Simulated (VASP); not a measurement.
OSZICAR of a VASP run on K2S (antifluorite):

File OSZICAR:
```
       N       E                     dE             d eps       ncg     rms          rms(c)
DAV:   1     0.142682757044E+03    0.14268E+03   -0.11731E+04   320   0.134E+03
DAV:   2    -0.165295984736E+02   -0.15921E+03   -0.15718E+03   352   0.357E+02
DAV:   3    -0.305724544449E+02   -0.14043E+02   -0.14018E+02   600   0.824E+01
DAV:   4    -0.309337373583E+02   -0.36128E+00   -0.36112E+00   448   0.124E+01
DAV:   5    -0.309513882281E+02   -0.17651E-01   -0.17651E-01   552   0.173E+00    0.555E+00
DAV:   6    -0.251781430996E+02    0.57732E+01   -0.47570E+00   488   0.192E+01    0.417E+00
DAV:   7    -0.232590372677E+02    0.19191E+01   -0.12717E+00   400   0.865E+00    0.301E+00
DAV:   8    -0.236314270512E+02   -0.37239E+00   -0.72173E-01   352   0.699E+00    0.246E+00
DAV:   9    -0.235269048877E+02    0.10452E+00   -0.57147E-01   336   0.661E+00    0.984E-01
DAV:  10    -0.237770350339E+02   -0.25013E+00   -0.20544E-01   320   0.457E+00    0.948E-01
DAV:  11    -0.237794421027E+02   -0.24071E-02   -0.68956E-02   336   0.213E+00    0.533E-01
DAV:  12    -0.237862494492E+02   -0.68073E-02   -0.23735E-02   328   0.172E+00    0.110E-01
DAV:  13    -0.238012568499E+02   -0.15007E-01   -0.34779E-02   320   0.181E+00    0.120E-01
DAV:  14    -0.238031831469E+02   -0.19263E-02   -0.17552E-03   400   0.391E-01    0.667E-02
DAV:  15    -0.238033953575E+02   -0.21221E-03   -0.71699E-05   456   0.557E-02    0.747E-02
DAV:  16    -0.238038917648E+02   -0.49641E-03   -0.47032E-04   408   0.166E-01    0.805E-02
DAV:  17    -0.238060443374E+02   -0.21526E-02   -0.18324E-03   336   0.402E-01    0.239E-02
DAV:  18    -0.238061527827E+02   -0.10845E-03   -0.62123E-05   448   0.738E-02    0.216E-02
DAV:  19    -0.238062063166E+02   -0.53534E-04   -0.75455E-05   352   0.899E-02    0.207E-02
DAV:  20    -0.238063670836E+02   -0.16077E-03   -0.26984E-05   336   0.579E-02    0.280E-02
DAV:  21    -0.238064753080E+02   -0.10822E-03   -0.77427E-05   336   0.931E-02    0.155E-02
DAV:  22    -0.238064858080E+02   -0.10500E-04   -0.64189E-06   456   0.302E-02    0.686E-03
DAV:  23    -0.238064862360E+02   -0.42797E-06   -0.13734E-06   400   0.131E-02    0.688E-03
DAV:  24    -0.238064864300E+02   -0.19401E-06   -0.17696E-06   368   0.908E-03    0.396E-03
DAV:  25    -0.238064866875E+02   -0.25748E-06   -0.28738E-07   288   0.551E-03    0.510E-03
DAV:  26    -0.238064865926E+02    0.94868E-07   -0.15475E-08   304   0.130E-03
   1 F= -.23806487E+02 E0= -.23806487E+02  d E =-.383864E-19
```

Which electronic solver shows in the log?

It is blocked Davidson (ALGO = Normal, or the opening steps of other solvers). The INCAR had ALGO = Normal.

Can the final energy be trusted as converged?

The run converged. It stopped with EDIFF = 1E-7, NELM = 100 (r2SCAN meta-GGA, plane waves, VASP's PBE PAW potentials (set 64)).

The compound is K2S in the antifluorite structure. This cell is one point of a volume scan, at 0.97 of the reference volume.
